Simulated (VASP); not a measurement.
Method: revPBE GGA, VASP's PBE PAW potentials (set 64) (plane waves; VASP).

Input for VASP

**INCAR**
```
LORBIT = 10
ISYM = 0
PREC = Normal
ENCUT = 520
ALGO = All
MAGMOM = 1
SIGMA = 0.01   ! width (eV)
GGA = RE   ! revPBE
EDIFF = 1E-6
NELM = 200   ! most electronic steps
LREAL = .FALSE.
SYSTEM = Cu atom
ISPIN = 2   ! spin-polarised
LMAXMIX = 4
LASPH = .TRUE.
ISMEAR = 0
LCHARG = .FALSE.
NUPDOWN = 1
LWAVE = .FALSE.
```

KPOINTS:
```
Regular mesh
0
Gamma
 1 1 1
0 0 0
```

File POSCAR:
```
Cu atom
12.0
  1.0000000000   0.0000000000   0.0000000000
  0.0000000000   1.0416666667   0.0000000000
  0.0000000000   0.0000000000   1.0833333333
Cu
1
Direct
  0.0000000000   0.0000000000   0.0000000000
```

POTCAR, in this order: Cu (PBE.64 set). Program: vasp_gam. Read from the step before: WAVECAR.

Output of the run:

**OUTCAR**
```
 ion  position               nearest neighbor table
   1  0.000  0.000  0.000-
 Subroutine IBZKPT returns following result:
 Found      1 irreducible k-points:

 Following reciprocal coordinates:
            Coordinates               Weight
  0.000000  0.000000  0.000000      1.000000
   k-points           NKPTS =      1   k-points in BZ     NKDIM =      1   number of bands    NBANDS=     10
   number of dos      NEDOS =    301   number of ions     NIONS =      1
   total plane-waves  NPLWV = 392000
   dimension x,y,z NGX =    70 NGY =   70 NGZ =   80
   dimension x,y,z NGXF=   140 NGYF=  140 NGZF=  160
   ions per type =               1
   PREC   = normal    normal or accurate (medium, high low for compatibility)
   ISTART =      1    job   : 0-new  1-cont  2-samecut
   ICHARG =      0    charge: 1-file 2-atom 10-const
   ISPIN  =      2    spin polarized calculation?
   LNONCOLLINEAR =      F non collinear calculations
   LSORBIT =      F    spin-orbit coupling
   INIWAV =      1    electr: 0-lowe 1-rand  2-diag
   ENCUT  =  520.0 eV  38.22 Ry    6.18 a.u.  22.31 23.24 24.17*2*pi/ulx,y,z
   NELM   =    200;   NELMIN=  2; NELMDL=  0     # of ELM steps
   EDIFF  = 0.1E-05   stopping-criterion for ELM
   LREAL  =      F    real-space projection
   NLSPLINE    = F    spline interpolate recip. space projectors
   LMAXMIX     =    4 max onsite mixed and CHGCAR
   VOSKOWN=      0    Vosko Wilk Nusair interpolation
   EDIFFG = 0.1E-04   stopping-criterion for IOM
   NSW    =      0    number of steps for IOM
   NBLOCK =      1;   KBLOCK =      1    inner block; outer block
   IBRION =     -1    ionic relax: 0-MD 1-quasi-New 2-CG
   NFREE  =      0    steps in history (QN), initial steepest desc. (CG)
   ISIF   =      2    stress and relaxation
   ISYM   =      0    0-nonsym 1-usesym 2-fastsym
   TEIN   =    0.0    initial temperature
   TEBEG  =    0.0;   TEEND  =   0.0 temperature during run
   SMASS  =  -3.00    Nose mass-parameter (am)
   PSTRESS=    0.0 pullay stress
   NELECT =      11.0000    total number of electrons
   EFERMI =   0.00;   METHOD = LEGACY
   ISMEAR =     0;   SIGMA  =   0.01  broadening in eV -4-tet -1-fermi 0-gaus
   IALGO  =     58    algorithm
   LDIAG  =      T    sub-space diagonalisation (order eigenvalues)
   IMIX   =      4    mixing-type and parameters
     AMIX     =   0.40;   BMIX     =  1.00
     AMIX_MAG =   1.60;   BMIX_MAG =  1.00
     AMIN     =   0.10
   GGA     = RE    functional components
   VOSKOWN =     0    Vosko Wilk Nusair interpolation
   LHFCALC =     F    Hartree Fock is set to
   LHFONE  =     F    Hartree Fock one center treatment
   AEXX    =    0.0000 exact exchange contribution
   IVDW    =     0    specifies the selected vdW correction
   LEPSILON=     F    determine dielectric tensor
   LRPA    =     F    only Hartree local field effects (RPA)
  energy-cutoff  :      520.00
  volume of cell :     1950.00
      direct lattice vectors                 reciprocal lattice vectors
    12.000000000  0.000000000  0.000000000     0.083333333  0.000000000  0.000000000
     0.000000000 12.500000000  0.000000000     0.000000000  0.080000000  0.000000000
     0.000000000  0.000000000 13.000000000     0.000000000  0.000000000  0.076923077
 k-point     1 :   0.0000 0.0000 0.0000  plane waves:   26244
 maximum number of plane-waves:     26244
```

**OSZICAR**
```
       N       E                     dE             d eps       ncg     rms           ort
SDA:   1    -0.269274143205E+00   -0.26927E+00    0.00000E+00    10   0.633E-02   0.000E+00
CGA:   2    -0.269698104900E+00   -0.42396E-03   -0.42547E-03    10   0.163E-02   0.290E-05
CGA:   3    -0.270089738165E+00   -0.39163E-03   -0.39163E-03    10   0.179E-03   0.823E-06
CGA:   4    -0.270148981342E+00   -0.59243E-04   -0.59151E-04    10   0.382E-04   0.662E-06
CGA:   5    -0.270152677199E+00   -0.36959E-05   -0.37876E-05    10   0.191E-04   0.851E-06
CGA:   6    -0.270158069391E+00   -0.53922E-05   -0.53415E-05    10   0.199E-05   0.658E-06
CGA:   7    -0.270158906181E+00   -0.83679E-06   -0.86292E-06    10   0.409E-05  -0.119E-06
   1 F= -.27015891E+00 E0= -.27015891E+00  d E =-.568556E-14  mag=     1.0000
```

OUTCAR:
```
------------------------ aborting loop because EDIFF is reached ----------------------------------------
  FORCE on cell =-STRESS in cart. coord.  units (eV):
  Direction    XX          YY          ZZ          XY          YZ          ZX
  --------------------------------------------------------------------------------------
  Total       -0.0300785     -0.0167779     -0.0199872     -0.0000000     -0.0000001      0.0000001
  in kB       -0.0247133     -0.0137852     -0.0164220     -0.0000000     -0.0000001      0.0000001
  external PRESSURE =      -0.0183069 kB  Pullay stress =       0.0000000 kB
  volume of cell :     1950.00
      direct lattice vectors                 reciprocal lattice vectors
    12.000000000  0.000000000  0.000000000     0.083333333  0.000000000  0.000000000
     0.000000000 12.500000000  0.000000000     0.000000000  0.080000000  0.000000000
     0.000000000  0.000000000 13.000000000     0.000000000  0.000000000  0.076923077
 POSITION                                       TOTAL-FORCE (eV/Angst)
 -----------------------------------------------------------------------------------
      0.00000      0.00000      0.00000        -0.000000      0.000000      0.000000
 -----------------------------------------------------------------------------------
    total drift:                               -0.000000      0.000000      0.000000
  FREE ENERGIE OF THE ION-ELECTRON SYSTEM (eV)
  ---------------------------------------------------
  free  energy   TOTEN  =        -0.2701589062 eV

  energy  without entropy=       -0.2701589062  energy(sigma->0) =       -0.27015891

 total charge

# of ion       s       p       d       tot
------------------------------------------
    1        0.346   0.000   9.429   9.775

 magnetization (x)

# of ion       s       p       d       tot
------------------------------------------
    1        0.346  -0.000  -0.043   0.303
```
(Selected blocks of OUTCAR.)

The atom is in its 3d¹⁰4s¹ ground configuration, with one unpaired s electron.

The cell is a free atom in a box.
